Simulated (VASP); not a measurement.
# LuPO4 (R-3m) in VASP: further runs, part 2 of 2

VASP 6.6.1.

## Step 3: Single point, r2SCAN+rVV10

This run uses another cell than the first one, of 9.52 Å³/atom.

File POSCAR:

```
LuPO4
1.0
    1.8218789398      1.0518622949      4.9661885643
   -1.8218789398      1.0518622949      4.9661885643
    0.0000000000     -2.1037245941      4.9661885634
Lu P O
1 1 4
Direct
    0.0000000000      0.0000000000      0.0000000000
    0.5000000000      0.5000000000      0.5000000000
    0.6089732749      0.6089732749      0.6089732749
    0.8475435482      0.8475435482      0.8475435482
    0.1524564518      0.1524564518      0.1524564518
    0.3910267251      0.3910267251      0.3910267251
```

File INCAR.step1:

```
PREC = Accurate ; ENCUT = 660
ISMEAR = -1 ; SIGMA = 0.03
LREAL = F ; LASPH = T
NELM = 120 ; NBANDS = 36
GGA = PE ; ALGO = Normal
EDIFF = 1E-5 ; LWAVE = T
LCHARG = F ; GGA_COMPAT = F
```

File INCAR.step2:

```
PREC = Accurate ; ENCUT = 660
EDIFF = 1E-6 ; ISMEAR = -1
SIGMA = 0.03 ; LREAL = F
LASPH = T ; NELM = 120
ALGO = Normal ; ISIF = 2
LWAVE = F ; LCHARG = F
METAGGA = R2SCAN ; LMIXTAU = T
LUSE_VDW = T ; IVDW_NL = 2
BPARAM = 11.95 ; CPARAM = 0.0093
NBANDS = 36 ; ISTART = 1
GGA_COMPAT = F
```

File KPOINTS:

```
Automatic mesh
0
Gamma
  8 8 8
```

Potentials or basis: VASP PAW PBE potentials, release 64 (Lu, P, O).

Started as:

```sh
> cat potpaw_PBE.64/Lu/POTCAR potpaw_PBE.64/P/POTCAR potpaw_PBE.64/O/POTCAR > POTCAR
> cp INCAR.step1 INCAR
> mpirun -np 1 vasp_std > vasp.out
> cp INCAR.step2 INCAR
> mpirun -np 1 vasp_std > vasp.out
```

OUTCAR:

```text
PREC = Accurate
   ENCUT = 660
   EDIFF = 1E-6
   ISMEAR = -1
   LREAL = F
   LASPH = T
   NELM = 120
   ISIF = 2
   METAGGA = R2SCAN
   IVDW_NL = 2
   BPARAM = 11.95
   ISTART = 1

 ion  position               nearest neighbor table
   1  0.000  0.000  0.000-   4 2.27   5 2.27   3 2.27   3 2.27   6 2.27   6 2.27   3 2.27   6 2.27
                             2 3.25   2 3.25   2 3.25   2 3.25   2 3.25   2 3.25
   2  0.500  0.500  0.500-   3 1.62   6 1.62   5 2.11   5 2.11   4 2.11   4 2.11   5 2.11   4 2.11
                             1 3.25   1 3.25   1 3.25   1 3.25   1 3.25   1 3.25
   3  0.609  0.609  0.609-   2 1.62   1 2.27   1 2.27   1 2.27
   4  0.848  0.848  0.848-   2 2.11   2 2.11   2 2.11   1 2.27
   5  0.152  0.152  0.152-   2 2.11   2 2.11   2 2.11   1 2.27
   6  0.391  0.391  0.391-   2 1.62   1 2.27   1 2.27   1 2.27

  LATTYP: Found a trigonal (rhomboedric) cell.
 ALAT       =     5.3933928111
 COS(alpha) =     0.7717846128

  Lattice vectors:

 A1 = (   1.8218789398,   1.0518622949,   4.9661885643)
 A2 = (  -1.8218789398,   1.0518622949,   4.9661885643)
 A3 = (   0.0000000000,  -2.1037245941,   4.9661885634)

Analysis of symmetry for initial positions (statically):
=====================================================================
 Subroutine PRICEL returns:
 Original cell was already a primitive cell.

 Routine SETGRP: Setting up the symmetry group for a
 trigonal (rhombohedral) supercell.

 Subroutine GETGRP returns: Found 12 space group operations
 (whereof 12 operations were pure point group operations)
 out of a pool of 12 trial point group operations.

The static configuration has the point symmetry D_3d.

Analysis of symmetry for dynamics (positions and initial velocities):
=====================================================================
 Subroutine PRICEL returns:
 Original cell was already a primitive cell.

 Routine SETGRP: Setting up the symmetry group for a
 trigonal (rhombohedral) supercell.

 Subroutine GETGRP returns: Found 12 space group operations
 (whereof 12 operations were pure point group operations)
 out of a pool of 12 trial point group operations.

The dynamic configuration has the point symmetry D_3d.

 Subroutine INISYM returns: Found 12 space group operations
 (whereof 12 operations are pure point group operations),
 and found     1 'primitive' translations

----------------------------------------------------------------------------------------

                                     Primitive cell

  volume of cell :      57.1022

  direct lattice vectors                    reciprocal lattice vectors
     1.821878940  1.051862295  4.966188564     0.274441945  0.158449131  0.067120555
    -1.821878940  1.051862295  4.966188564    -0.274441945  0.158449131  0.067120555
     0.000000000 -2.103724594  4.966188563     0.000000000 -0.316898262  0.067120555

  length of vectors
     5.393392811  5.393392811  5.393392811     0.323928506  0.323928506  0.323928506

  position of ions in fractional coordinates (direct lattice)
     0.000000000  0.000000000  0.000000000
     0.500000000  0.500000000  0.500000000
     0.608973275  0.608973275  0.608973275
     0.847543548  0.847543548  0.847543548
     0.152456452  0.152456452  0.152456452
     0.391026725  0.391026725  0.391026725

  ion indices of the primitive-cell ions
   primitive index   ion index
                 1           1
                 2           2
[... 55 lines left out ...]
  0.250000  0.125000  0.125000      6.000000
  0.375000  0.125000  0.125000      6.000000
 [... further k-points ...]
   k-points           NKPTS =     65   k-points in BZ     NKDIM =     65   number of bands    NBANDS=     36
   number of dos      NEDOS =    301   number of ions     NIONS =      6
   total plane-waves  NPLWV = 110592
   dimension x,y,z NGX =    48 NGY =   48 NGZ =   48
   dimension x,y,z NGXF=    96 NGYF=   96 NGZF=   96
   ions per type =               1   1   4
   NGX,Y,Z   is equivalent  to a cutoff of  14.80, 14.80, 14.80 a.u.
   NGXF,Y,Z  is equivalent  to a cutoff of  29.59, 29.59, 29.59 a.u.
 SYSTEM =  unknown system
   PREC   = accura    normal or accurate (medium, high low for compatibility)
   ISTART =      1    job   : 0-new  1-cont  2-samecut
   ICHARG =      0    charge: 1-file 2-atom 10-const
   ISPIN  =      1    spin polarized calculation?
   LNONCOLLINEAR =      F non collinear calculations
   LSORBIT =      F    spin-orbit coupling
   LASPH  =      T    aspherical Exc in radial PAW
   ENCUT  =  660.0 eV  48.51 Ry    6.96 a.u.  11.30 11.30 11.30*2*pi/ulx,y,z
   NELM   =    120;   NELMIN=  2; NELMDL=  0     # of ELM steps
   EDIFF  = 0.1E-05   stopping-criterion for ELM
   LREAL  =      F    real-space projection
   EDIFFG = 0.1E-04   stopping-criterion for IOM
   NSW    =      0    number of steps for IOM
   IBRION =     -1    ionic relax: 0-MD 1-quasi-New 2-CG
   NFREE  =      0    steps in history (QN), initial steepest desc. (CG)
   ISIF   =      2    stress and relaxation
   ISYM   =      2    0-nonsym 1-usesym 2-fastsym
   POTIM  = 0.5000    time-step for ionic-motion
   TEBEG  =    0.0;   TEEND  =   0.0 temperature during run
   PSTRESS=    0.0 pullay stress
   NELECT =      54.0000    total number of electrons
   NUPDOWN=      -1.0000    fix difference up-down
   EMIN   =  10.00;   EMAX   =-10.00  energy-range for DOS
   EFERMI =   0.00;   METHOD = LEGACY
   ISMEAR =    -1;   SIGMA  =   0.03  broadening in eV -4-tet -1-fermi 0-gaus
   EFERMI_NEDOS =   21; number of points for ismear=-14 and -15
   IALGO  =     38    algorithm
   IMIX   =      4    mixing-type and parameters
     AMIX     =   0.40;   BMIX     =  1.00
     AMIX_MAG =   1.60;   BMIX_MAG =  1.00
  volume/ion in A,a.u.               =       9.52        64.22
  Fermi-wavevector in a.u.,A,eV,Ry     =   1.606899  3.036598 35.131916  2.582123
  Thomas-Fermi vector in A             =   2.703013
   LORBIT       =      0    0 simple, 1 ext, 2 COOP (PROOUT), +10 PAW based schemes
   METAGGA = R2SCAN    functional components
   LHFCALC =     F    Hartree Fock is set to
   AEXX    =    0.0000 exact exchange contribution
   IVDW_NL    =     2    kernel type
   BPARAM     =11.9500
   IVDW    =     0    specifies the selected vdW correction
   LEPSILON=     F    determine dielectric tensor
   LRPA    =     F    only Hartree local field effects (RPA)
 non-spin polarized calculation
  energy-cutoff  :      660.00
  volume of cell :       57.10
 maximum number of plane-waves:      2223
 NGX is ok and might be reduce to    48
   NGX = 23   NGY = 23   NGZ = 23

 number of electron      54.0000001 magnetization

 Free energy of the ion-electron system (eV)
  ---------------------------------------------------
  ext. energy  EPLUGINS =         0.00000000
  ---------------------------------------------------
  free energy    TOTEN  =       -82.01539205 eV

  energy without entropy =      -82.01539001  energy(sigma->0) =      -82.01539103

 E-fermi :   6.7385     XC(G=0): -13.3026

 val. band max:        6.4225782126   @ k =  -0.3750   0.3750   0.0000
 cond. band min:       6.9507488857   @ k =   0.0000   0.0000   0.0000
 fundamental gap:      0.5281706731
 Fermi energy:         6.7384968905

 k-point     1 :       0.0000    0.0000    0.0000
  band No.  band energies     occupation
      1     -50.7632      2.00000
      2     -21.0731      2.00000
      3     -20.8631      2.00000
      4     -20.8631      2.00000
      5     -17.5738      2.00000
      6     -15.2826      2.00000
[... 925 lines left out ...]
     35      15.1909      0.00000
     36      15.6771      0.00000

 [... further k-points ...]

------------------------ aborting loop because EDIFF is reached ----------------------------------------

  FORCE on cell =-STRESS in cart. coord.  units (eV):
  Direction    XX          YY          ZZ          XY          YZ          ZX
  --------------------------------------------------------------------------------------
  -------------------------------------------------------------------------------------
  Total        0.2135023      0.2135023      0.2153587      0.0000000     -0.0000000      0.0000000
  in kB        5.9904624      5.9904624      6.0425480      0.0000000     -0.0000000      0.0000000
  external PRESSURE =       6.0078243 kB  Pullay stress =       0.0000000 kB

 VOLUME and BASIS-vectors are now :
 -----------------------------------------------------------------------------
  energy-cutoff  :      660.00
  volume of cell :       57.10
      direct lattice vectors                 reciprocal lattice vectors
     1.821878940  1.051862295  4.966188564     0.274441945  0.158449131  0.067120555
    -1.821878940  1.051862295  4.966188564    -0.274441945  0.158449131  0.067120555
     0.000000000 -2.103724594  4.966188563     0.000000000 -0.316898262  0.067120555

 POSITION                                       TOTAL-FORCE (eV/Angst)
 -----------------------------------------------------------------------------------
      0.00000      0.00000      0.00000        -0.000000     -0.000000      0.000000
      0.00000     -0.00000      7.44928        -0.000000     -0.000000     -0.000000
      0.00000     -0.00000      9.07283         0.000000      0.000000     -0.118275
      0.00000     -0.00000     12.62718         0.000000      0.000000     -0.076237
      0.00000     -0.00000      2.27138         0.000000     -0.000000      0.076237
      0.00000     -0.00000      5.82574         0.000000     -0.000000      0.118275
 -----------------------------------------------------------------------------------
    total drift:                               -0.000000     -0.000000      0.000000

  FREE ENERGIE OF THE ION-ELECTRON SYSTEM (eV)
  ---------------------------------------------------
  free  energy   TOTEN  =       -82.0153920534 eV

  energy  without entropy=      -82.0153900064  energy(sigma->0) =      -82.01539103
```

Run time: 50 min. Hardware: 1 thread of Intel Xeon 8259CL, shared host; peak memory 0.86 GiB.

Results:

| Quantity | Value |
| --- | --- |
| Free energy | -82.0154 eV |
| Pressure | 0.6 GPa |
| Largest force | 0.118 eV/Å |
| Band gap on the k mesh | 0.53 eV (least direct gap 2.03 eV) |

Forces in eV/Å, atoms in the order of the input:
```
Lu   0.000  0.000  0.000
P    0.000  0.000  0.000
O    0.000  0.000 -0.118
O    0.000  0.000 -0.076
O    0.000  0.000  0.076
O    0.000  0.000  0.118
```

Caveat: the PAW data sets were made with another functional, which shifts forces and pressure a little; spin-orbit coupling is left out, which moves the levels of the heavy elements.
